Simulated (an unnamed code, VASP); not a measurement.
# W2Se3S (2H-WSe2 under 2H-WSSe, AC): VASP beside the unnamed code, part 2 of 2

Aim: how closely do two programs agree when they are given the same cell, functional and k mesh? Of the first pair: The structure shown is the start of the unnamed-code relaxation below; VASP solves that cell, so the two are compared at the walk's first step.

VASP 6.6.1 and the unnamed code.

So far: Set-up; the unnamed code: relaxation, LDA.

## Step 3: VASP: single point, LDA, start cell, pair 1

Level of this step: LDA, no spin polarisation; plane waves and PAW (Se, W, S) (VASP).

The same cell, functional (in two slightly different forms), mesh and smearing now go to VASP, with its own data sets.

Lines of VASP's logs that name or quote its potential files are left out.

Input file INCAR:

```
SYSTEM = W2Se3S
PREC = Accurate
ENCUT = 520
EDIFF = 1E-06
NELM = 120
ISMEAR = -1
SIGMA = 0.05
LREAL = .FALSE.
ALGO = Normal
GGA = CA
NBANDS = 24
LASPH = .TRUE.
LORBIT = 11
LWAVE = .FALSE.
LCHARG = .FALSE.
ISIF = 2
LDIPOL = .TRUE.
IDIPOL = 3
DIPOL = 0.5 0.5 0.501
LVHAR = .TRUE.
GGA_COMPAT = .FALSE.
EFERMI = MIDGAP
NELMDL = -8
KPAR = 2
```

Input file POSCAR:

```
W2Se3S
1.0
    3.2850000000      0.0000000000      0.0000000000
   -1.6425000000      2.8448930000      0.0000000000
    0.0000000000      0.0000000000     51.8451610000
Se W S
3 2 1
Direct
    0.3333334505      0.6666669010      0.3992658061
    0.3333334505      0.6666669010      0.4714103984
    0.0000000000      0.0000000000      0.5312038283
    0.0000000000      0.0000000000      0.4353381022
    0.6666667253      0.3333334505      0.5680581839
    0.0000000000      0.0000000000      0.6007341939
```

Input file KPOINTS:

```
Automatic mesh
0
Gamma
12 12 1
0 0 0
```

Potentials, in the order of the species: Se, W and S (LDA family, release 64).

Command:

```bash
$ mpirun -np 2 vasp_std
```

Numbers of over 12 decimals in the logs are rounded to 6 here.

Log:

```text
[banner, memory and clock lines left out]
running    2 mpi-ranks, on    1 nodes
 distrk:  each k-point on    1 cores,    2 groups
 distr:  one band on    1 cores,    1 groups

 POSCAR found type information on POSCAR SeW S
 POSCAR found :  3 types and       6 ions
 LDA part: xc-table for (Slater(with rela. corr.)+CA(PZ))
 , standard interpolation
|                                                                             |
|           W    W    AA    RRRRR   N    N  II  N    N   GGGG   !!!           |
|           W    W   A  A   R    R  NN   N  II  NN   N  G    G  !!!           |
|           W    W  A    A  R    R  N N  N  II  N N  N  G       !!!           |
|           W WW W  AAAAAA  RRRRR   N  N N  II  N  N N  G  GGG   !            |
|           WW  WW  A    A  R   R   N   NN  II  N   NN  G    G                |
|           W    W  A    A  R    R  N    N  II  N    N   GGGG   !!!           |
|                                                                             |
|     One of the lattice vectors is very long (>50 A), but AMIN is rather     |
|     large. This can spoil convergence since charge sloshing might occur     |
|     along the long lattice vector. If problems with convergence are         |
|     observed, try to decrease AMIN to a smaller value (e.g. 0.01).          |
|     Note: This warning only applies if the self-consistency cycle is        |
|     used.                                                                   |
|                                                                             |

 POSCAR, INCAR and KPOINTS ok, starting setup
 FFT: planning ... GRIDC
 FFT: planning ... GRID_SOFT
 FFT: planning ... GRID
 WAVECAR not read
 entering main loop
       N       E                     dE             d eps       ncg     rms          rms(c)
DAV:   1     0.279553896548E+03    0.27955E+03   -0.11588E+04   928   0.108E+03
DAV:   2    -0.616237404255E+01   -0.28572E+03   -0.27389E+03  1448   0.195E+02
DAV:   3    -0.494025713224E+02   -0.43240E+02   -0.42852E+02  1168   0.890E+01
DAV:   4    -0.507345270879E+02   -0.13320E+01   -0.13228E+01  1248   0.195E+01
DAV:   5    -0.507807501951E+02   -0.46223E-01   -0.46162E-01  1328   0.317E+00
DAV:   6    -0.507818662576E+02   -0.11161E-02   -0.11151E-02  1280   0.526E-01
DAV:   7    -0.507819184414E+02   -0.52184E-04   -0.52176E-04  1408   0.949E-02
DAV:   8    -0.507819190086E+02   -0.56719E-06   -0.56675E-06  1176   0.960E-03    0.256E+01
DAV:   9    -0.488196693030E+02    0.19622E+01   -0.16232E+01  1304   0.174E+01    0.998E+00
DAV:  10    -0.486560573830E+02    0.16361E+00   -0.14084E+01  1272   0.171E+01    0.797E+00
DAV:  11    -0.478948957102E+02    0.76116E+00   -0.26875E+00  1264   0.811E+00    0.131E+00
DAV:  12    -0.478968096427E+02   -0.19139E-02   -0.21020E-01  1256   0.271E+00    0.383E-01
DAV:  13    -0.478961024883E+02    0.70715E-03   -0.23553E-02  1224   0.968E-01    0.283E-01
DAV:  14    -0.478954536114E+02    0.64888E-03   -0.49512E-03  1232   0.358E-01    0.225E-01
[...]
DAV:  23    -0.478960938934E+02   -0.53431E-04   -0.17809E-06   808   0.412E-03    0.111E-03
DAV:  24    -0.478961112119E+02   -0.17319E-04   -0.47030E-07   768   0.241E-03    0.784E-04
DAV:  25    -0.478961293243E+02   -0.18112E-04   -0.81346E-07   784   0.273E-03    0.903E-04
DAV:  26    -0.478961352780E+02   -0.59537E-05   -0.13328E-07   632   0.131E-03    0.440E-04
DAV:  27    -0.478961377633E+02   -0.24853E-05   -0.51901E-08   512   0.671E-04    0.288E-04
DAV:  28    -0.478961398826E+02   -0.21192E-05   -0.48159E-08   560   0.625E-04    0.200E-04
DAV:  29    -0.478961410069E+02   -0.11244E-05   -0.30186E-08   512   0.471E-04    0.107E-04
DAV:  30    -0.478961413725E+02   -0.36556E-06   -0.13175E-08   520   0.299E-04
   1 F= -.47896141E+02 E0= -.47896136E+02  d E =-.104407E-04
```

From OUTCAR (step 3):

```text
ion  position               nearest neighbor table
   1  0.333  0.667  0.399-   4 2.66   4 2.66   4 2.66
   2  0.333  0.667  0.471-   4 2.66   4 2.66   4 2.66
   3  0.000  0.000  0.531-   5 2.69   5 2.69   5 2.69
   4  0.000  0.000  0.435-   1 2.66   1 2.66   2 2.66   2 2.66   1 2.66   2 2.66
   5  0.667  0.333  0.568-   6 2.54   6 2.54   6 2.54   3 2.69   3 2.69   3 2.69
   6  0.000  0.000  0.601-   5 2.54   5 2.54   5 2.54

  LATTYP: Found a hexagonal cell.
 ALAT       =     3.2850000000
 C/A-ratio  =    15.7823929985

 Subroutine GETGRP returns: Found  6 space group operations
 (whereof  6 operations were pure point group operations)

The static configuration has the point symmetry C_3v.

 Found     19 irreducible k-points:

   k-points           NKPTS =     19   k-points in BZ     NKDIM =     19   number of bands    NBANDS=     24

   dimension x,y,z NGX =    24 NGY =   24 NGZ =  392
   dimension x,y,z NGXF=    48 NGYF=   48 NGZF=  784

   ENCUT  =  520.0 eV  38.22 Ry    6.18 a.u.   6.11  6.11 96.40*2*pi/ulx,y,z

   NELECT =      36.0000    total number of electrons

 k-points in reciprocal lattice and weights: Automatic mesh
   0.00000000  0.00000000  0.00000000       0.007
   0.08333333  0.00000000  0.00000000       0.042
   0.16666667  0.00000000  0.00000000       0.042
   0.25000000  0.00000000  0.00000000       0.042
   0.33333333  0.00000000  0.00000000       0.042
   0.41666667  0.00000000  0.00000000       0.042
   0.50000000  0.00000000  0.00000000       0.021
   0.08333333  0.08333333  0.00000000       0.042
   0.16666667  0.08333333  0.00000000       0.083
[...]
0.33333333  0.25000000  0.00000000       0.083
   0.33333333  0.33333333  0.00000000       0.014

 dipolmoment           0.000000      0.000000      0.038727 electrons x Angstroem

 average (electrostatic) potential at core
       1 -67.2543       2 -67.2714       3 -67.2187       4 -49.2610       5 -49.3028
       6 -94.7260

 E-fermi :  -2.4936

 k-point     1 :       0.0000    0.0000    0.0000
  band No.  band energies     occupation
    ...
     14      -3.6108      2.00000
     15      -3.6108      2.00000
     16      -3.4831      2.00000
     17      -3.4831      2.00000
     18      -3.3034      2.00000
     19      -0.4293      0.00000
     20      -0.4293      0.00000
     21      -0.3274      0.00000
     22      -0.3274      0.00000
     23      -0.2082      0.00000
    ...

 k-point     2 :       0.0833    0.0000    0.0000
  band No.  band energies     occupation
    ...
     14      -3.7410      2.00000
     15      -3.6773      2.00000
     16      -3.6524      2.00000
     17      -3.6217      2.00000
     18      -3.3337      2.00000
     19      -0.7968      0.00000
     20      -0.7034      0.00000
     21      -0.5246      0.00000
     22      -0.4585      0.00000
     23      -0.4187      0.00000
    ...

 k-point     3 :       0.1667    0.0000    0.0000
  band No.  band energies     occupation
    ...
     14      -4.0942      2.00000
     15      -4.0586      2.00000
     16      -3.9273      2.00000
     17      -3.7894      2.00000
     18      -3.5134      2.00000
     19      -1.5212      0.00000
     20      -1.1738      0.00000
     21      -0.7503      0.00000
     22      -0.6755      0.00000
     23      -0.6035      0.00000
    ...

  Total      -10.8901337    -10.8901302    -22.8841370      0.0000000      0.0000000     -0.0000000
  in kB      -36.0109233    -36.0109118    -75.6720648      0.0000000      0.0000000     -0.0000000
  external PRESSURE =     -49.2313000 kB  Pullay stress =       0.0000000 kB

  energy-cutoff  :      520.00
  volume of cell :      484.52
      direct lattice vectors                 reciprocal lattice vectors
     3.285000000  0.000000000  0.000000000     0.304414003  0.175753534  0.000000000
    -1.642500000  2.844893000  0.000000000     0.000000000  0.351507069  0.000000000
     0.000000000  0.000000000 51.845161000     0.000000000  0.000000000  0.019288203

 POSITION                                       TOTAL-FORCE (eV/Angst)
 -----------------------------------------------------------------------------------
      0.00000      1.89660     20.70000        -0.000000     -0.000000      3.013166
      0.00000      1.89660     24.44035         0.000000     -0.000000     -2.882281
      0.00000      0.00000     27.54035        -0.000000     -0.000000      3.180689
      0.00000      0.00000     22.57017        -0.000000     -0.000000     -0.068532
      1.64250      0.94830     29.45107        -0.000000      0.000000     -0.097459
      0.00000      0.00000     31.14516        -0.000000     -0.000000     -3.145583
 -----------------------------------------------------------------------------------
    total drift:                               -0.000000     -0.000517      0.000692

  FREE ENERGIE OF THE ION-ELECTRON SYSTEM (eV)
  ---------------------------------------------------
  free  energy   TOTEN  =       -47.8961413725 eV

  energy  without entropy=      -47.8961309318  energy(sigma->0) =      -47.89613615

 vacuum level on the upper side and lower side of the slab         2.988         2.238

 total charge
# of ion       s       p       d       tot
------------------------------------------
    1        1.484   2.263   0.049   3.797
    2        1.487   2.257   0.052   3.795
    3        1.487   2.247   0.048   3.781
    4        0.486   0.503   3.963   4.952
    5        0.485   0.515   3.938   4.938
    6        1.361   2.260   0.000   3.621
--------------------------------------------------
tot          6.789  10.045   8.049  24.884

[... 3 further parts left out ...]
```

This run has no spin polarisation, so a moment on W, if there is one, isn't seen. The data set W keeps the semicore shell frozen, which is cheaper and a little less accurate.

## Step 4: Differences

Known differences besides the potentials themselves: the two LDA forms differ slightly; the unnamed code cuts the interaction across the vacuum, VASP repeats the sheet with a dipole correction (LDIPOL); the data sets hold 82 valence electrons in the unnamed code (on its default PAW (the set named soft_2) files) and 36 in VASP; the cutoff is 420 eV in the unnamed code and 520 eV in VASP; VASP's log shows a relativistic correction to its local exchange, the unnamed code's none. Total energies have different zeros and are not compared.

Forces (eV/Å; atoms numbered as in POSCAR):

```tsv
atom	unnamed code x, y, z	VASP x, y, z
Se1	0.000, 0.000, 2.978	0.000, 0.000, 3.013
Se2	0.000, 0.000, -2.849	0.000, 0.000, -2.882
Se3	0.000, 0.000, 3.148	0.000, 0.000, 3.181
W4	0.000, 0.000, -0.068	0.000, 0.000, -0.069
W5	0.000, 0.000, -0.126	0.000, 0.000, -0.097
S6	0.000, 0.000, -3.083	0.000, 0.000, -3.146
```

The forces differ by 21 meV/Å r.m.s., which is 1.5 % of the r.m.s. force of 1.442 eV/Å (both taken over all components). Where the cell holds vacuum, a pressure given here is an average over it and none of the material.

## Step 5: unnamed code: relaxation, LDA

This run makes the geometry at which the two programs are then compared.

The structure compared here is the end of the unnamed-code relaxation.

This is the run of step 2 again, met here at its other cell.

## Step 6: VASP: single point, LDA, relaxed cell, pair 2

The same cell, functional (in two slightly different forms), mesh and smearing now go to VASP, with its own data sets.

INCAR is that of step 3.

Input file POSCAR:

```
W2Se3S
1.0
    3.2187035471      0.0000000000      0.0000000000
   -1.6093517735      2.7874790390      0.0000000000
    0.0000000000      0.0000000000     51.8451607451
Se W S
3 2 1
Direct
    0.3333333333      0.6666666667      0.4067898241
    0.3333333333      0.6666666667      0.4714968591
    0.0000000000      0.0000000000      0.5314365806
    0.0000000000      0.0000000000      0.4391103930
    0.6666666667      0.3333333333      0.5639808688
    0.0000000000      0.0000000000      0.5931959914
```

KPOINTS is that of step 3.

Command:

```bash
$ mpirun -np 2 vasp_std
```

Log:

```text
[banner, memory and clock lines left out]
running    2 mpi-ranks, on    1 nodes
[...]
LDA part: xc-table for (Slater(with rela. corr.)+CA(PZ))
 , standard interpolation
 [... a notice as in an earlier step ...]

 POSCAR, INCAR and KPOINTS ok, starting setup
[...]
entering main loop
       N       E                     dE             d eps       ncg     rms          rms(c)
DAV:   1     0.298203668671E+03    0.29820E+03   -0.11757E+04   936   0.108E+03
DAV:   2    -0.816339826584E+01   -0.30637E+03   -0.29300E+03  1488   0.203E+02
DAV:   3    -0.505470094185E+02   -0.42384E+02   -0.42181E+02  1168   0.912E+01
DAV:   4    -0.516756706650E+02   -0.11287E+01   -0.11210E+01  1256   0.186E+01
[...]
DAV:  26    -0.494971742390E+02   -0.22342E-05   -0.43601E-08   576   0.734E-04    0.196E-04
DAV:  27    -0.494971757890E+02   -0.15501E-05   -0.33930E-08   592   0.554E-04    0.162E-04
DAV:  28    -0.494971761778E+02   -0.38878E-06   -0.79157E-09   528   0.295E-04
   1 F= -.49497176E+02 E0= -.49497176E+02  d E =-.163738E-06
```

OUTCAR, selected parts (step 6):

```text
  Total       -0.0142475     -0.0142475      0.0831422     -0.0000000      0.0000000     -0.0000000
  in kB       -0.0490738     -0.0490738      0.2863724     -0.0000000      0.0000000     -0.0000000
  external PRESSURE =       0.0627416 kB  Pullay stress =       0.0000000 kB

 POSITION                                       TOTAL-FORCE (eV/Angst)
 -----------------------------------------------------------------------------------
     -0.00000      1.85832     21.09008        -0.000000      0.000000     -0.023064
     -0.00000      1.85832     24.44483        -0.000000     -0.000000      0.023302
      0.00000      0.00000     27.55241         0.000000     -0.000000     -0.019583
      0.00000      0.00000     22.76575        -0.000000      0.000000     -0.001450
      1.60935      0.92916     29.23968         0.000000      0.000000      0.026140
      0.00000      0.00000     30.75434         0.000000      0.000000     -0.005345
 -----------------------------------------------------------------------------------
    total drift:                               -0.000000     -0.000000     -0.000807

  FREE ENERGIE OF THE ION-ELECTRON SYSTEM (eV)
  ---------------------------------------------------
  free  energy   TOTEN  =       -49.4971761778 eV

  energy  without entropy=      -49.4971760141  energy(sigma->0) =      -49.49717610

[... 1 part as in an earlier step ...]

[... 2 further parts left out ...]
[key lines of the parts left out:]
E-fermi :  -2.1465
```

## Step 7: Differences

What differs besides the data sets and the points named for the pairs above, as far as they apply: the data sets hold 82 valence electrons in the unnamed code (on its default PAW (the set named soft_2) files) and 36 in VASP. Total energies have different zeros and are not compared.

The two programs side by side:

```tsv
quantity	unnamed code	VASP	difference
gap on the k mesh (eV)	1.302	1.305	-0.003
```

The largest component of a force difference here is 27 meV/Å. A gap on the mesh is an upper bound, since the band edges may lie between its points; neither run holds spin-orbit coupling, which can move the band edges of a compound of W. Where the cell holds vacuum, a pressure given here is an average over it and none of the material.

## Step 8: Results

```json
{"r.m.s. force difference (single point, LDA, start cell, pair 1)": "1.5 % of the r.m.s. force", "difference in gap on the k mesh (single point, LDA, relaxed cell, pair 2)": "-0.0034 eV", "r.m.s. force difference (single point, LDA, relaxed cell, pair 2)": "12 meV/Å"}
```

The r.m.s. force difference is 12 meV/Å (single point, LDA, relaxed cell, pair 2), at about the 12 meV/Å picked in this series as the mark of a large difference. The data sets hold unlike numbers of valence electrons (82 in the unnamed code and 36 in VASP), so part of the differences may come from the potentials. How closely two codes agree says nothing of how well the functional describes the real material.

[Lines on the potential files, build, host, timing and source positions are cut from VASP's logs without a mark.]

[Logs are printed without paths, hosts, clocks, repeated set-up lines and the standing remarks that a program may print on its own settings, such as how far it seeks lower states.]

[Hosts, paths, dates, database ids (printed as entryN), source tags and the programs' standing remarks are cut or masked in the printed files.]

[VASP runs that did not converge can be left out without a line of their own.]
